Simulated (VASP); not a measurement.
```
CELL_PARAMETERS angstrom
      1.34977    -2.34836     0.00000
      1.34977     2.34836     0.00000
      0.00000     0.00000     4.44950
ATOMIC_POSITIONS crystal
  Re 0.33333 0.66667 0.25000
  Re 0.68292 0.34958 0.75000
```

Method: PBE GGA, VASP's PBE PAW potentials (set 64) (plane waves; VASP). Numerical set-up: 400 eV cut-off, 14×14×8 Γ-centred mesh, first-order Methfessel-Paxton smearing of 0.10 eV, potentials Re.

**Question.** Give the force on each atom (eV/Å).

**Answer.** 
| atom | Fx | Fy | Fz |
|---|---|---|---|
| Re1 | 0.246 | -0.011 | 0.000 |
| Re2 | -0.246 | 0.011 | 0.000 |

**Question.** Give the stress tensor in GPa (positive for a compressed cell).

**Answer.** 
```
28.23  -0.59   0.00
-0.59  26.50   0.00
 0.00   0.00  18.37
```
The pressure is its mean diagonal, 24.37 GPa.

The compound is Re in the hcp structure. The cell was not relaxed at this level, atoms are displaced from their ideal sites.
